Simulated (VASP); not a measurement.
# SnAs with r2SCAN + rVV10: from relaxation to properties, part 4 of 7

What structure and properties does r2SCAN + rVV10 give SnAs, and how near are they to the measured ones? Left out of this account: 1 further run (core levels: core levels are not valid at this level). The start is a cell from a database of measured crystal structures.

VASP 6.6.1, plane waves and PAW; the level of theory is named at each step.

Still holding for the runs below: This run has no spin polarisation. Its electron count is odd, so without a moment it is a metal by construction. The k-mesh is coarse for a metal.

So far. Step 4 (Second relaxation): It ends with forces that vanish by symmetry and a pressure of 0.05 GPa. The volume moved by under 0.01 %: the run met its threshold at the first step. Step 5 (Single point with fields (r2SCAN + rVV10)): In this run the pressure is 0.05 GPa, small enough to go on. The relaxed cell has a = 5.721 Å (conventional setting).

The database entry behind the starting cell differs from later determinations by our own check (an axis about 0.7 % short against later determinations), so it need not match the best structure at ambient conditions.

### 6. Band structure (r2SCAN + rVV10)

Level of this step: r2SCAN with rVV10; plane waves and PAW (Sn_d, As) (VASP).

Levels along the symmetry lines show where the bands peak and cross; KPOINTS_OPT computes them in the converged potential.

Contents of INCAR:

```
SYSTEM = SnAs
PREC = Accurate
ENCUT = 400
EDIFF = 1E-06
NELM = 100
ISMEAR = 0
SIGMA = 0.05
LREAL = .FALSE.
ALGO = Normal
METAGGA = R2SCAN
LUSE_VDW = .TRUE.
IVDW_NL = 2
BPARAM = 11.95
CPARAM = 0.0093
LASPH = .TRUE.
NBANDS = 21
LORBIT = 11
LWAVE = .FALSE.
LCHARG = .FALSE.
KPAR = 2
```

Contents of POSCAR:

```
SnAs
1.0
    0.0000000000      2.8606905512      2.8606905512
    2.8606905512      0.0000000000      2.8606905512
    2.8606905512      2.8606905512      0.0000000000
Sn As
1 1
Direct
    0.0000000000      0.0000000000      0.0000000000
    0.5000000000      0.5000000000      0.5000000000
```

Contents of KPOINTS:

```
Automatic mesh
0
Gamma
6 6 6
0 0 0
```

Contents of KPOINTS_OPT:

```
Line mode
16
Line-mode
Reciprocal
  0.00000000   0.00000000   0.00000000 GAMMA
  0.50000000   0.00000000   0.50000000 X

  0.50000000   0.00000000   0.50000000 X
  0.50000000   0.25000000   0.75000000 W

  0.50000000   0.25000000   0.75000000 W
  0.37500000   0.37500000   0.75000000 K

  0.37500000   0.37500000   0.75000000 K
  0.00000000   0.00000000   0.00000000 GAMMA

  0.00000000   0.00000000   0.00000000 GAMMA
  0.50000000   0.50000000   0.50000000 L

  0.50000000   0.50000000   0.50000000 L
  0.62500000   0.25000000   0.62500000 U

  0.62500000   0.25000000   0.62500000 U
  0.50000000   0.25000000   0.75000000 W

  0.50000000   0.25000000   0.75000000 W
  0.50000000   0.50000000   0.50000000 L

  0.50000000   0.50000000   0.50000000 L
  0.37500000   0.37500000   0.75000000 K

  0.62500000   0.25000000   0.62500000 U
  0.50000000   0.00000000   0.50000000 X
```

The projector-augmented-wave data sets are Sn_d and As (PBE family, release 64).

The run is started by

```console
mpirun -np 2 vasp_std
```

Output:

```text
[... set-up lines as in an earlier step ...]
 entering main loop
       N       E                     dE             d eps       ncg     rms          rms(c)
Total rVV10 correction in eV:      0.4321812    21.5668747
Total rVV10 correction in eV:      0.4321812    21.5668747
DAV:   1     0.939289176426E+02    0.93929E+02   -0.75348E+03   728   0.976E+02
DAV:   2    -0.287960546767E+02   -0.12272E+03   -0.11703E+03   743   0.309E+02
DAV:   3    -0.416546654813E+02   -0.12859E+02   -0.12768E+02   819   0.773E+01
DAV:   4    -0.419782265799E+02   -0.32356E+00   -0.32343E+00   775   0.126E+01
DAV:   5    -0.419871520168E+02   -0.89254E-02   -0.89250E-02   904   0.204E+00    0.360E+00
Total rVV10 correction in eV:      0.4335144    21.5668756
Total rVV10 correction in eV:      0.4335144    21.5668756
DAV:   6    -0.390664750267E+02    0.29207E+01   -0.67704E-01   865   0.107E+01    0.213E+00
Total rVV10 correction in eV:      0.4369173    21.5668756
Total rVV10 correction in eV:      0.4369173    21.5668756
DAV:   7    -0.390646635006E+02    0.18115E-02   -0.67949E-02   767   0.131E+00    0.896E-01
Total rVV10 correction in eV:      0.4382834    21.5668756
Total rVV10 correction in eV:      0.4382834    21.5668756
DAV:   8    -0.390675209561E+02   -0.28575E-02   -0.51839E-03   787   0.532E-01    0.277E-01
Total rVV10 correction in eV:      0.4388627    21.5668756
Total rVV10 correction in eV:      0.4388627    21.5668756
DAV:   9    -0.390679111635E+02   -0.39021E-03   -0.57749E-04   780   0.155E-01    0.623E-02
Total rVV10 correction in eV:      0.4388380    21.5668756
Total rVV10 correction in eV:      0.4388380    21.5668756
DAV:  10    -0.390679098201E+02    0.13433E-05   -0.71784E-05   938   0.825E-02    0.288E-02
Total rVV10 correction in eV:      0.4388958    21.5668756
Total rVV10 correction in eV:      0.4388958    21.5668756
DAV:  11    -0.390679156651E+02   -0.58450E-05   -0.12734E-05   922   0.346E-02    0.494E-03
Total rVV10 correction in eV:      0.4389189    21.5668756
Total rVV10 correction in eV:      0.4389189    21.5668756
DAV:  12    -0.390679163834E+02   -0.71831E-06   -0.19917E-06   673   0.184E-02
Total rVV10 correction in eV:      0.4389256    21.5668756
Total rVV10 correction in eV:      0.4389256    21.5668756
Total rVV10 correction in eV:      0.4389265    21.5668756
Total rVV10 correction in eV:      0.4389265    21.5668756
   1 F= -.39067916E+02 E0= -.39067314E+02  d E =-.120454E-02
 Start KPOINTS_OPT (optional k-point list driver)
k-point batch [1-16\160]
       N       E                     dE             ncg
DAV:   1     0.976061185798E+01   -0.47307E+04      707
DAV:   2    -0.202920889094E+04   -0.20390E+04      730
DAV:   3    -0.223881878642E+04   -0.20961E+03      753
DAV:   4    -0.224412718134E+04   -0.53084E+01      808
DAV:   5    -0.224425935990E+04   -0.13218E+00      901
DAV:   6    -0.224426455628E+04   -0.51964E-02      890
DAV:   7    -0.224426472622E+04   -0.16994E-03      960
DAV:   8    -0.224426472717E+04   -0.94478E-06      713
[...]
k-point batch [145-160\160]
       N       E                     dE             ncg
DAV:   1    -0.105326774787E+03   -0.94690E+04      771
DAV:   2    -0.215051066837E+04   -0.20452E+04      710
DAV:   3    -0.236645158226E+04   -0.21594E+03      873
DAV:   4    -0.237176063341E+04   -0.53091E+01      828
DAV:   5    -0.237188714591E+04   -0.12651E+00      897
DAV:   6    -0.237189109689E+04   -0.39510E-02      895
DAV:   7    -0.237189119280E+04   -0.95906E-04      937
DAV:   8    -0.237189119378E+04   -0.98458E-06      724
```

The job ended after 3.4 min (2 MPI ranks of AMD EPYC 7R43, shared host; peak memory 0.44 GiB).

Parts of OUTCAR (step 6):

```text
   k-points           NKPTS =     16   k-points in BZ     NKDIM =     16   number of bands    NBANDS=     21

   NELECT =      19.0000    total number of electrons

 E-fermi :   6.6999

 k-point     1 :       0.0000    0.0000    0.0000
  band No.  band energies     occupation
    ...
      6      -6.8403      2.00000
      7       4.5363      2.00000
      8       5.6962      2.00000
      9       5.6963      2.00000
     10       5.6963      2.00000
     11      12.7923      0.00000
     12      12.7924      0.00000
     13      12.7924      0.00000
     14      13.3560      0.00000
     15      13.3560      0.00000
    ...

  Total        0.0147229      0.0147229      0.0147229      0.0000000     -0.0000000      0.0000000
  in kB        0.5038040      0.5038040      0.5038040      0.0000000     -0.0000000      0.0000000
  external PRESSURE =       0.5038040 kB  Pullay stress =       0.0000000 kB

 POSITION                                       TOTAL-FORCE (eV/Angst)
 -----------------------------------------------------------------------------------
      0.00000      0.00000      0.00000         0.000000     -0.000000     -0.000000
      2.86069      2.86069      2.86069        -0.000000      0.000000      0.000000
 -----------------------------------------------------------------------------------
    total drift:                               -0.000000      0.000000      0.000000

  FREE ENERGIE OF THE ION-ELECTRON SYSTEM (eV)
  ---------------------------------------------------
  free  energy   TOTEN  =       -39.0679163834 eV

  energy  without entropy=      -39.0667118442  energy(sigma->0) =      -39.06731411

[... 8 parts as in an earlier step ...]

[... 8 further parts left out ...]
```

Spin-orbit coupling is off here; with elements this heavy it splits and shifts levels by tenths of an eV or more.

Numbers from this step:

```yaml
bands: 21
pressure: 0.05038 GPa
```

The electronic bands at the labelled points (eV, zero at the Fermi level; # counts the bands kept):

```
          point     #1     #2     #3     #4    #5    #6    #7     #8
              Γ  -2.16  -1.00  -1.00  -1.00  6.09  6.09  6.09   6.66
0.47 of the way  -4.96  -2.20  -2.20  -0.32  4.23  4.49  6.52   6.52
              X  -5.84  -5.35  -3.27  -3.27  3.31  8.28  8.28   9.96
0.47 of the way  -6.32  -5.60  -3.76  -1.60  4.22  5.95  8.58   9.15
              W  -7.03  -4.82  -4.82   1.19  2.64  6.66  6.66   9.67
0.47 of the way  -7.10  -5.16  -3.93   0.02  3.79  5.73  7.84   8.45
              K  -7.18  -5.30  -2.60  -1.55  5.15  5.55  6.89   8.52
0.47 of the way  -6.42  -3.05  -0.29   1.71  2.26  2.71  5.86   7.96
              Γ  -2.16  -1.00  -1.00  -1.00  6.09  6.09  6.09   6.66
0.53 of the way  -6.08  -0.84  -0.84   1.20  3.24  3.24  3.87   7.51
              L  -8.56  -0.49  -0.49   1.44  1.72  1.72  2.95  10.80
0.53 of the way  -8.10  -3.38  -1.67  -0.29  3.52  3.99  6.52   8.18
              U  -7.18  -5.30  -2.60  -1.55  5.15  5.55  6.89   8.52
0.47 of the way  -7.12  -5.19  -3.75  -0.22  4.02  5.65  7.99   8.21
              W  -7.03  -4.82  -4.82   1.19  2.64  6.66  6.66   9.67
0.53 of the way  -8.09  -3.09  -2.50   0.96  2.00  4.97  6.38   8.56
              L  -8.56  -0.49  -0.49   1.44  1.72  1.72  2.95  10.80
0.47 of the way  -8.20  -2.96  -1.49  -0.05  3.21  3.62  6.01   8.55
              K  -7.18  -5.30  -2.60  -1.55  5.15  5.55  6.89   8.52
      jump to U  -7.18  -5.30  -2.60  -1.55  5.15  5.55  6.89   8.52
0.47 of the way  -6.19  -5.68  -3.08  -2.52  3.94  7.16  7.69   9.47
              X  -5.84  -5.35  -3.27  -3.27  3.31  8.28  8.28   9.96
```

Of the projections kept (Sn, As), the largest for each band there; the rest of the weight can lie on other orbitals:

```
point       #1       #2       #3       #4       #5       #6       #7       #8
    Γ  Sn 0.56  As 0.69  As 0.69  As 0.69  Sn 0.79  Sn 0.79  Sn 0.79  Sn 0.62
    X  Sn 0.52  Sn 0.84  As 0.56  As 0.56  Sn 0.67  Sn 0.58  Sn 0.58  As 0.69
    W  Sn 0.89  Sn 0.50  Sn 0.50  As 0.67  Sn 0.83  As 0.73  As 0.73  Sn 0.65
    K  Sn 0.86  Sn 0.51  As 0.58  Sn 0.62  As 0.68  Sn 0.63  Sn 0.72  As 0.77
    Γ  Sn 0.56  As 0.69  As 0.69  As 0.69  Sn 0.79  Sn 0.79  Sn 0.79  Sn 0.62
    L  Sn 0.82  As 0.87  As 0.87  Sn 0.58  Sn 0.91  Sn 0.91  Sn 0.60  As 0.70
```

The electronic bands as a text plot (rows in eV, shown from -8.0 to 6.7 only):

```
    6.4 |*  *      *  *     *     *              *  **     *  *
    5.7 |***  *      * **    ***** *        *  **
    5.1 |    *      *   ***         *         **     **   * **
    4.5 |   **      *     *     *    *     * *  *           * *
    3.9 | *   **   *   *   **        **     **        ** * *   *
    3.3 |  **   ***  *     *   *      *** * *    *         *    *
    2.7 |             *     ***        * * *      **   ** *
    2.1 |                    **         *  *        ***  *
    1.5 |  *                 * *      *****       *    **
    0.9 | * *        **     *        *     *     * ***** *
    0.2 |              *   *    *   *       *             *
   -0.4 |           *        ***   *    ***     *       *  *
   -1.0 |*   *          *****   ********   * **        * ** *
   -1.6 | **                    *          **  *      **   * *
   -2.2 |*  ***    *     **   ** **          **       *   * * *
   -2.8 |     **  *     *    *     *        *  *     *       ***
   -3.4 | *    *****            *               *   *      *   **
   -4.0 |  *        *  *   **       *        *      *
   -4.6 |   *   *    **   *    *                 ***        *
   -5.3 |    **  *  ** ***    *      *        ****           ** *
   -5.9 |      *****                  *                        **
   -6.5 |           *        *
   -7.1 |            ****   *          *       *****         **
   -7.7 |                ***            *    **     *       *
         Γ       X    W  K        Γ      L     U  W     L   K|U X
```

There is no gap at this level.

### 7. Density of states (r2SCAN + rVV10)

Here the states are counted by energy and projected on the atoms. The mesh is finer than in the run before.

Changes to INCAR since step 6:

```diff
@@ -5,3 +5,3 @@
 NELM = 100
-ISMEAR = 0
+ISMEAR = -5
 SIGMA = 0.05
@@ -20 +20,2 @@
 KPAR = 2
+NEDOS = 2001
```

POSCAR is that of step 6.

Contents of KPOINTS:

```
Automatic mesh
0
Gamma
9 9 9
0 0 0
```

The run is started by

```console
mpirun -np 2 vasp_std
```

Output:

```text
[... set-up lines as in an earlier step ...]
 entering main loop
       N       E                     dE             d eps       ncg     rms          rms(c)
Total rVV10 correction in eV:      0.4321812    21.5668747
Total rVV10 correction in eV:      0.4321812    21.5668747
DAV:   1     0.982409015895E+02    0.98241E+02   -0.72973E+03  1628   0.970E+02
DAV:   2    -0.284538502582E+02   -0.12669E+03   -0.12033E+03  1584   0.321E+02
DAV:   3    -0.416907606592E+02   -0.13237E+02   -0.13117E+02  1725   0.774E+01
DAV:   4    -0.420259302036E+02   -0.33517E+00   -0.33485E+00  1761   0.128E+01
DAV:   5    -0.420345021528E+02   -0.85719E-02   -0.85670E-02  1965   0.206E+00    0.363E+00
Total rVV10 correction in eV:      0.4338043    21.5668756
Total rVV10 correction in eV:      0.4338043    21.5668756
DAV:   6    -0.391034804880E+02    0.29310E+01   -0.68693E-01  1910   0.109E+01    0.216E+00
Total rVV10 correction in eV:      0.4373978    21.5668756
Total rVV10 correction in eV:      0.4373978    21.5668756
DAV:   7    -0.391019995661E+02    0.14809E-02   -0.73508E-02  1660   0.135E+00    0.904E-01
Total rVV10 correction in eV:      0.4387347    21.5668756
Total rVV10 correction in eV:      0.4387347    21.5668756
DAV:   8    -0.391047837710E+02   -0.27842E-02   -0.52133E-03  1791   0.548E-01    0.298E-01
Total rVV10 correction in eV:      0.4394201    21.5668756
Total rVV10 correction in eV:      0.4394201    21.5668756
DAV:   9    -0.391051733206E+02   -0.38955E-03   -0.63082E-04  1673   0.171E-01    0.646E-02
Total rVV10 correction in eV:      0.4393921    21.5668756
Total rVV10 correction in eV:      0.4393921    21.5668756
DAV:  10    -0.391051522260E+02    0.21095E-04   -0.68722E-05  2073   0.859E-02    0.302E-02
Total rVV10 correction in eV:      0.4394484    21.5668756
Total rVV10 correction in eV:      0.4394484    21.5668756
DAV:  11    -0.391051546894E+02   -0.24634E-05   -0.15646E-05  1997   0.388E-02    0.559E-03
Total rVV10 correction in eV:      0.4394765    21.5668756
Total rVV10 correction in eV:      0.4394765    21.5668756
DAV:  12    -0.391051563545E+02   -0.16651E-05   -0.26546E-06  1556   0.210E-02    0.193E-03
Total rVV10 correction in eV:      0.4394844    21.5668756
Total rVV10 correction in eV:      0.4394844    21.5668756
DAV:  13    -0.391051574963E+02   -0.11418E-05   -0.31785E-07  1097   0.471E-03    0.717E-04
Total rVV10 correction in eV:      0.4394797    21.5668756
Total rVV10 correction in eV:      0.4394797    21.5668756
DAV:  14    -0.391051565814E+02    0.91490E-06   -0.92165E-08   930   0.360E-03
Total rVV10 correction in eV:      0.4394815    21.5668756
Total rVV10 correction in eV:      0.4394815    21.5668756
Total rVV10 correction in eV:      0.4394811    21.5668756
Total rVV10 correction in eV:      0.4394811    21.5668756
   1 F= -.39105157E+02 E0= -.39105157E+02  d E =0.000000E+00
 -----------------------------------------------------------------------------
|                                                                             |
|           W    W    AA    RRRRR   N    N  II  N    N   GGGG   !!!           |
|           W    W   A  A   R    R  NN   N  II  NN   N  G    G  !!!           |
|           W    W  A    A  R    R  N N  N  II  N N  N  G       !!!           |
|           W WW W  AAAAAA  RRRRR   N  N N  II  N  N N  G  GGG   !            |
|           WW  WW  A    A  R   R   N   NN  II  N   NN  G    G                |
|           W    W  A    A  R    R  N    N  II  N    N   GGGG   !!!           |
|                                                                             |
|     Tetrahedron method does not include variations of the Fermi             |
|     occupations, so forces and stress will be inaccurate. We suggest        |
|     using a different smearing scheme ISMEAR = 1 or 2 for metals in         |
|     relaxations.                                                            |
|                                                                             |
 -----------------------------------------------------------------------------
```

Wall time 96 s (2 MPI ranks); peak memory 0.47 GiB; 3.2 min of CPU time.

Parts of OUTCAR (step 7):

```text
   k-points           NKPTS =     35   k-points in BZ     NKDIM =     35   number of bands    NBANDS=     21

   NELECT =      19.0000    total number of electrons

 E-fermi :   7.0268

 k-point     1 :       0.0000    0.0000    0.0000
  band No.  band energies     occupation
    ...
      6      -6.8259      2.00000
      7       4.5455      2.00000
      8       5.7115      2.00000
      9       5.7115      2.00000
     10       5.7115      2.49778
     11      12.7917      0.00000
     12      12.7918      0.00000
     13      12.7918      0.00000
     14      13.3591      0.00000
     15      13.3591      0.00000
    ...

  Total        0.0915251      0.0915251      0.0915251      0.0000000      0.0000000     -0.0000000
  in kB        3.1319020      3.1319020      3.1319020      0.0000000      0.0000000     -0.0000000
  external PRESSURE =       3.1319020 kB  Pullay stress =       0.0000000 kB

 POSITION                                       TOTAL-FORCE (eV/Angst)
 -----------------------------------------------------------------------------------
      0.00000      0.00000      0.00000         0.000000      0.000000     -0.000000
      2.86069      2.86069      2.86069         0.000000      0.000000      0.000000
 -----------------------------------------------------------------------------------
    total drift:                               -0.000000      0.000000      0.000000

  FREE ENERGIE OF THE ION-ELECTRON SYSTEM (eV)
  ---------------------------------------------------
  free  energy   TOTEN  =       -39.1051565814 eV

  energy  without entropy=      -39.1051565814  energy(sigma->0) =      -39.10515658

[... 6 parts as in an earlier step ...]

[... 10 further parts left out ...]
```

With tetrahedra the forces and stress of a metal are not exact derivatives of the energy.

This step gave:

- SCF cycles: 14
- irreducible k-points: 35
- free energy (TOTEN): -39.11 eV
- Fermi energy: 7.027 eV
- pressure: 0.3132 GPa
- DOS at the Fermi level: 0.7958 states/eV/cell

The density of states has structure finer than the step of the table below, so its rows give means over 1 eV, whole bins alone (the curve runs from -12.0 to 8.00 eV). Peaks (eV: height): total -11.1: 2.09, 5.1: 1.67, 6.9: 1.72, 7.7: 2.17; As p -1.3: 0.446, 0.3: 0.276, 5.1: 0.301, 6.9: 0.315; Sn p -3.5: 0.256, 2.5: 0.604, 5.1: 0.313, 7.7: 0.462; Sn s -8.7: 0.165, -7.9: 0.569, -7.5: 0.575, 0.4: 0.178; As s -11.1: 1.21, -10.9: 0.821.

States under -12.0 eV and over 8.0 eV are left out. The density of states by energy, zero at the Fermi level; means over each step; values in states/eV/cell:

```
energy (eV)   total     As p    Sn p     Sn s     As s     Sn d
        -11   0.798  0.00180  0.0259   0.0241    0.451   0.0129
        -10       0        0       0        0        0        0
         -9  0.0664  0.00658  5.5e-4   0.0298  0.00169   3.1e-4
         -8   0.840   0.0756  0.0115    0.383   0.0378  0.00374
         -7   0.697   0.0610  0.0165    0.291   0.0706  0.00392
         -6   0.352   0.0405  0.0235    0.103   0.0478  0.00220
         -5   0.601    0.113   0.103   0.0510   0.0241  0.00464
         -4   0.878    0.200   0.166   0.0317   0.0163   0.0105
         -3    1.19    0.311   0.218   0.0291   0.0132   0.0199
         -2    1.17    0.346   0.182   0.0373   0.0152   0.0288
         -1   0.914    0.279   0.122   0.0565   0.0137   0.0277
          0   0.875    0.190   0.145    0.120   0.0225   0.0242
          1   0.438   0.0789  0.0800   0.0609   0.0280  0.00963
          2   0.735   0.0597   0.289  0.00811   0.0298   0.0121
          3    1.09    0.126   0.337   0.0292   0.0492   0.0337
          4    1.24    0.179   0.242   0.0488   0.0314   0.0644
          5    1.32    0.244   0.255   0.0467   0.0188   0.0567
          6    1.09    0.202   0.215   0.0267   0.0109   0.0540
          7    1.31    0.212   0.283   0.0207   0.0140   0.0812
```

The finer mesh and the other smearing move the Fermi level by +0.33 eV from the 6×6×6 run, one measure of the sampling error in the zero of the bands above. Of the states within 0.3 eV of the Fermi level, the largest shares in the PAW spheres are As p 22 %, Sn p 16 % and Sn s 14 %. The rest lies in smaller channels or between the spheres.

(Continued in part 5 of 7.)

[Lines on the potential files, build, host, timing and source positions are cut from VASP's logs without a mark.]

[Logs are printed without paths, hosts, clocks, repeated set-up lines and the standing remarks that a program may print on its own settings, such as how far it seeks lower states.]

[Hosts, paths, dates, database ids (printed as entryN), source tags and the programs' standing remarks are cut or masked in the printed files.]

[A measured line is paired with the nearest computed mode of its activity, which favours agreement.]

[In band tables of VASP the shares of atoms and orbitals are scaled to a sum of 1 inside the atoms' spheres.]
